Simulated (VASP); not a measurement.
# SrAg4B4 (a cell with a defect) in VASP: single point with revPBE

Aim: the single point of SrAg4B4 (a cell with a defect) with revPBE.

Everything below comes from runs of VASP 6.6.1. Logs are shortened: lines on timing, memory, paths and dates and some standing lists are left out, and cuts for length are marked.

**1. The structure**

The cell holds a defect, 9 atoms: a = 5.714 Å, b = 4.115 Å, c = 8.159 Å, α = 75.40°, β = 109.65°, γ = 111.08°.

The cell was built by a generator and needn't be a form met in nature.

**2. Single point, revPBE**

INCAR

```
ALGO = Fast ; EDIFF = 1E-6
ENCUT = 520 ; GGA = RE
ISIF = 2 ; ISMEAR = 1
LASPH = T ; LCHARG = T
LELF = T ; LREAL = F
LVHAR = T ; LWAVE = F
NBANDS = 43 ; NELM = 100
PREC = Accurate ; SIGMA = 0.0634
```

KPOINTS

```
Automatic mesh
0
Gamma
  4 5 3
  0.5 0 0
```

POSCAR

```
SrAg4B4
1.0
   -2.0563420000      2.0601740000      4.9174560000
    4.1149560000      0.0002980000      0.0008250000
    2.0569390000      6.1784850000     -4.9163560000
B Ag Sr
4 4 1
Direct
    0.1137590000      0.4158390000      0.3013100000
    0.5588530000      0.3785910000      0.7980500000
    0.3989200000      0.5777140000      0.2004870000
    0.8958480000      0.6479670000      0.6912440000
    0.0919760000      0.2413620000      0.6132480000
    0.6273420000      0.3258330000      0.1122130000
    0.3796590000      0.7451940000      0.8813030000
    0.9072490000      0.7221860000      0.4005140000
    0.9792650000      0.0036480000      0.9826220000
```

Potentials or basis: VASP PAW PBE potentials, release 64 (B, Ag, Sr_sv).

Command:

```sh
cat potpaw_PBE.64/B/POTCAR potpaw_PBE.64/Ag/POTCAR potpaw_PBE.64/Sr_sv/POTCAR > POTCAR
mpirun -np 1 vasp_std > vasp.out
```

OUTCAR:

```text
EDIFF = 1E-6
   ENCUT = 520
   GGA = RE
   ISIF = 2
   ISMEAR = 1
   LASPH = T
   LREAL = F
   NELM = 100
   PREC = Accurate

 ion  position               nearest neighbor table
   1  0.114  0.416  0.301-   3 1.90   8 2.42   5 2.50   6 2.63   8 2.69   9 3.17   9 3.19
   2  0.559  0.379  0.798-   6 2.42   7 2.43   7 2.44   5 2.52   9 3.08   9 3.12
   3  0.399  0.578  0.200-   1 1.90   6 2.30   7 2.50   8 2.74   6 2.89   9 3.11   9 3.25
   4  0.896  0.648  0.691-   5 2.31   8 2.33   5 2.61   7 2.62   9 2.92   9 3.14
   5  0.092  0.241  0.613-   4 2.31   1 2.50   2 2.52   8 2.57   4 2.61   8 2.78   7 3.03   7 3.07
                             9 3.13
   6  0.627  0.326  0.112-   3 2.30   2 2.42   7 2.62   1 2.63   8 2.88   3 2.89   9 2.97   7 3.05
                             9 3.31   9 3.34   8 3.41
   7  0.380  0.745  0.881-   2 2.43   2 2.44   3 2.50   4 2.62   6 2.62   5 3.03   6 3.05   5 3.07
                             9 3.08   9 3.20   9 3.24
   8  0.907  0.722  0.401-   4 2.33   1 2.42   5 2.57   1 2.69   3 2.74   5 2.78   6 2.88   6 3.41
                             9 3.43
   9  0.979  0.004  0.983-   4 2.92   6 2.97   7 3.08   2 3.08   3 3.11   2 3.12   5 3.13   4 3.14
                             1 3.17   1 3.19   7 3.20   7 3.24   3 3.25   6 3.31   6 3.34   8 3.43

  LATTYP: Found a triclinic cell.
 ALAT       =     5.7160234830
 B/A-ratio  =     1.4413270203
 C/A-ratio  =     0.7198983884
 COS(alpha) =     0.0001449088
 COS(beta)  =     0.3603465299
 COS(gamma) =     0.3606139530

  Lattice vectors:

 A1 = (  -2.0586140000,  -2.0604720000,  -4.9182810000)
 A2 = (  -0.0005970000,  -8.2386590000,  -0.0011000000)
 A3 = (  -4.1149560000,  -0.0002980000,  -0.0008250000)

Analysis of symmetry for initial positions (statically):
=====================================================================
 Subroutine PRICEL returns:
 Original cell was already a primitive cell.

 Routine SETGRP: Setting up the symmetry group for a
 triclinic supercell.

 Subroutine GETGRP returns: Found  1 space group operations
 (whereof  1 operations were pure point group operations)
 out of a pool of  2 trial point group operations.

The static configuration has the point symmetry C_1 .

Analysis of symmetry for dynamics (positions and initial velocities):
=====================================================================
 Subroutine PRICEL returns:
 Original cell was already a primitive cell.

 Routine SETGRP: Setting up the symmetry group for a
 triclinic supercell.

 Subroutine GETGRP returns: Found  1 space group operations
 (whereof  1 operations were pure point group operations)
 out of a pool of  2 trial point group operations.

The dynamic configuration has the point symmetry C_1 .

 Subroutine INISYM returns: Found  1 space group operations
 (whereof  1 operations are pure point group operations),
 and found     1 'primitive' translations

----------------------------------------------------------------------------------------

                                     Primitive cell

  volume of cell :     166.7149

  direct lattice vectors                    reciprocal lattice vectors
    -2.056342000  2.060174000  4.917456000    -0.000039363  0.121358619  0.152497386
     4.114956000  0.000298000  0.000825000     0.242995591 -0.000031177  0.101626994
     2.056939000  6.178485000 -4.916356000     0.000001405  0.121385767 -0.050854123

  length of vectors
     5.714388230  4.114956093  8.159364636     0.194893224  0.263391162  0.131607926

  position of ions in fractional coordinates (direct lattice)
     0.113759000  0.415839000  0.301310000
     0.558853000  0.378591000  0.798050000
     0.398920000  0.577714000  0.200487000
     0.895848000  0.647967000  0.691244000
     0.091976000  0.241362000  0.613248000
     0.627342000  0.325833000  0.112213000
     0.379659000  0.745194000  0.881303000
     0.907249000  0.722186000  0.400514000
     0.979265000  0.003648000  0.982622000

  ion indices of the primitive-cell ions
   primitive index   ion index
                 1           1
                 2           2
                 3           3
                 4           4
                 5           5
                 6           6
                 7           7
                 8           8
                 9           9

----------------------------------------------------------------------------------------

 KPOINTS: Automatic mesh

Automatic generation of k-mesh.
 Grid dimensions read from file:
 generate k-points for:    4    5    3

 Generating k-lattice:

  Cartesian coordinates                     Fractional coordinates (reciprocal lattice)
    -0.000009841  0.030339655  0.038124347     0.250000000  0.000000000  0.000000000
     0.048599118 -0.000006235  0.020325399     0.000000000  0.200000000  0.000000000
     0.000000468  0.040461922 -0.016951374     0.000000000  0.000000000  0.333333333

  Length of vectors
     0.048723306  0.052678232  0.043869309

  Shift w.r.t. Gamma in fractional coordinates (k-lattice)
     0.500000000  0.000000000  0.000000000

 Subroutine IBZKPT returns following result:
 ===========================================

 Found     30 irreducible k-points:

 Following reciprocal coordinates:
            Coordinates               Weight
  0.125000  0.000000  0.000000      2.000000
  0.375000 -0.000000 -0.000000      2.000000
  0.125000  0.200000 -0.000000      2.000000
  0.375000  0.200000  0.000000      2.000000
 -0.375000  0.200000 -0.000000      2.000000
 -0.125000  0.200000 -0.000000      2.000000
[... 16 lines left out ...]
  0.125000 -0.400000  0.333333      2.000000
  0.375000 -0.400000  0.333333      2.000000
 [... further k-points ...]
   k-points           NKPTS =     30   k-points in BZ     NKDIM =     30   number of bands    NBANDS=     43
   number of dos      NEDOS =    301   number of ions     NIONS =      9
   total plane-waves  NPLWV =  86016
   dimension x,y,z NGX =    42 NGY =   32 NGZ =   64
   dimension x,y,z NGXF=    84 NGYF=   64 NGZF=  128
   ions per type =               4   4   1
   NGX,Y,Z   is equivalent  to a cutoff of  12.22, 12.93, 13.04 a.u.
   NGXF,Y,Z  is equivalent  to a cutoff of  24.44, 25.86, 26.08 a.u.
 SYSTEM =  unknown system
   PREC   = accura    normal or accurate (medium, high low for compatibility)
   ISTART =      0    job   : 0-new  1-cont  2-samecut
   ICHARG =      2    charge: 1-file 2-atom 10-const
   ISPIN  =      1    spin polarized calculation?
   LNONCOLLINEAR =      F non collinear calculations
   LSORBIT =      F    spin-orbit coupling
   LASPH  =      T    aspherical Exc in radial PAW
   ENCUT  =  520.0 eV  38.22 Ry    6.18 a.u.  10.62  7.65 15.17*2*pi/ulx,y,z
   NELM   =    100;   NELMIN=  2; NELMDL= -5     # of ELM steps
   EDIFF  = 0.1E-05   stopping-criterion for ELM
   LREAL  =      F    real-space projection
   EDIFFG = 0.1E-04   stopping-criterion for IOM
   NSW    =      0    number of steps for IOM
   IBRION =     -1    ionic relax: 0-MD 1-quasi-New 2-CG
   NFREE  =      0    steps in history (QN), initial steepest desc. (CG)
   ISIF   =      2    stress and relaxation
   ISYM   =      2    0-nonsym 1-usesym 2-fastsym
   POTIM  = 0.5000    time-step for ionic-motion
   TEBEG  =    0.0;   TEEND  =   0.0 temperature during run
   PSTRESS=    0.0 pullay stress
   NELECT =      66.0000    total number of electrons
   NUPDOWN=      -1.0000    fix difference up-down
   EMIN   =  10.00;   EMAX   =-10.00  energy-range for DOS
   EFERMI =   0.00;   METHOD = LEGACY
   ISMEAR =     1;   SIGMA  =   0.06  broadening in eV -4-tet -1-fermi 0-gaus
   EFERMI_NEDOS =   21; number of points for ismear=-14 and -15
   IALGO  =     68    algorithm
   IMIX   =      4    mixing-type and parameters
     AMIX     =   0.40;   BMIX     =  1.00
     AMIX_MAG =   1.60;   BMIX_MAG =  1.00
  volume/ion in A,a.u.               =      18.52       125.01
  Fermi-wavevector in a.u.,A,eV,Ry     =   1.202074  2.271591 19.660187  1.444983
  Thomas-Fermi vector in A             =   2.337866
   LORBIT       =      0    0 simple, 1 ext, 2 COOP (PROOUT), +10 PAW based schemes
   GGA     = RE    functional components
   LHFCALC =     F    Hartree Fock is set to
   AEXX    =    0.0000 exact exchange contribution
   IVDW    =     0    specifies the selected vdW correction
   LEPSILON=     F    determine dielectric tensor
   LRPA    =     F    only Hartree local field effects (RPA)
 non-spin polarized calculation
 RMM-DIIS sequential band-by-band and
 Methfessel and Paxton  Order N= 1 SIGMA  =   0.06
  energy-cutoff  :      520.00
  volume of cell :      166.71
 maximum number of plane-waves:      4505
 NGX is ok and might be reduce to    42
   NGX = 21   NGY = 15   NGZ = 31

 number of electron      66.0000002 magnetization

 Free energy of the ion-electron system (eV)
  ---------------------------------------------------
  ext. energy  EPLUGINS =         0.00000000
  ---------------------------------------------------
  free energy    TOTEN  =       -28.28197441 eV

  energy without entropy =      -28.28184418  energy(sigma->0) =      -28.28193100

 E-fermi :   4.1901     XC(G=0):  -9.9259

 val. band max:        4.1668043093   @ k =   0.1250   0.4000   0.3333
 cond. band min:       4.1910223305   @ k =   0.1250   0.2000   0.3333
 fundamental gap:      0.0242180212
 Fermi energy:         4.1900597242

 k-point     1 :       0.1250    0.0000    0.0000
  band No.  band energies     occupation
      1     -30.5463      2.00000
      2     -12.7822      2.00000
      3     -12.6493      2.00000
      4     -12.5555      2.00000
      5      -4.4869      2.00000
      6      -3.5064      2.00000
[... 35 lines left out ...]
     42       9.1196      0.00000
     43       9.5155      0.00000

 k-point     2 :       0.3750   -0.0000   -0.0000
  band No.  band energies     occupation
      1     -30.5459      2.00000
      2     -12.8006      2.00000
      3     -12.6470      2.00000
      4     -12.5537      2.00000
      5      -4.0293      2.00000
      6      -3.5415      2.00000
[... 1004 lines left out ...]
 k-point    24 :       0.3750   -0.4000    0.3333
  band No.  band energies     occupation
      1     -30.5379      2.00000
      2     -12.7767      2.00000
      3     -12.7322      2.00000
      4     -12.6132      2.00000
      5      -3.5826      2.00000
      6      -3.4981      2.00000
[... 35 lines left out ...]
     42       9.7194      0.00000
     43       9.9300      0.00000

 [... further k-points ...]
[... 5 lines left out ...]
  --------------------------------------------------------------------------------------
  -------------------------------------------------------------------------------------
  Total        1.2940320     -1.0321263    -13.0844708     -1.9608085     -0.2020517      0.4830874
  in kB       12.4360165     -9.9190278   -125.7454911    -18.8439286     -1.9417744      4.6426080
  external PRESSURE =     -41.0761675 kB  Pullay stress =       0.0000000 kB

 VOLUME and BASIS-vectors are now :
 -----------------------------------------------------------------------------
  energy-cutoff  :      520.00
  volume of cell :      166.71
      direct lattice vectors                 reciprocal lattice vectors
    -2.056342000  2.060174000  4.917456000    -0.000039363  0.121358619  0.152497386
     4.114956000  0.000298000  0.000825000     0.242995591 -0.000031177  0.101626994
     2.056939000  6.178485000 -4.916356000     0.000001405  0.121385767 -0.050854123

 POSITION                                       TOTAL-FORCE (eV/Angst)
 -----------------------------------------------------------------------------------
      2.09701      2.09613     -0.92160        -0.111945     -0.297486      1.890140
      2.05023      6.08219     -1.17505         0.265353      0.234571      1.354376
      1.96934      2.06072      0.97648         0.301809     -0.053722     -2.090938
      2.24603      6.11664      1.00743        -0.570193     -0.070628     -1.377981
      2.06547      3.97850     -2.56246        -0.686910      0.841477      0.463737
      0.28157      1.98584      2.53352        -1.278626      1.114502     -0.623179
      4.09852      6.22750     -2.46523         0.868168     -1.177900      0.132103
      1.92998      4.34388      2.49288         0.863447     -1.070982      0.015579
      0.02250      8.08857     -0.01542         0.348898      0.480168      0.236164
 -----------------------------------------------------------------------------------
    total drift:                               -0.000269     -0.000434      0.000230

  FREE ENERGIE OF THE ION-ELECTRON SYSTEM (eV)
  ---------------------------------------------------
  free  energy   TOTEN  =       -28.2819744058 eV

  energy  without entropy=      -28.2818441758  energy(sigma->0) =      -28.28193100
```

Wall time 4.7 min (1 thread of Intel Xeon Platinum 8559C (Emerald Rapids), shared host); peak memory 0.39 GiB.

What came out:

```yaml
Free_energy: -28.2820 eV
Pressure: -4.1 GPa
Largest_force: 2.113 eV/Å
Band_gap_on_the_k_mesh: none (metal or under the smearing width)
```

Forces on the atoms (eV/Å):
```
B   -0.112 -0.297  1.890
B    0.265  0.235  1.354
B    0.302 -0.054 -2.091
B   -0.570 -0.071 -1.378
Ag  -0.687  0.841  0.464
Ag  -1.279  1.115 -0.623
Ag   0.868 -1.178  0.132
Ag   0.863 -1.071  0.016
Sr   0.349  0.480  0.236
```

Stress tensor (GPa, compression positive):
```
  1.24  -1.88   0.46
 -1.88  -0.99  -0.19
  0.46  -0.19 -12.57
```

Caveat: the PAW data sets were made with another functional, which shifts forces and pressure a little.
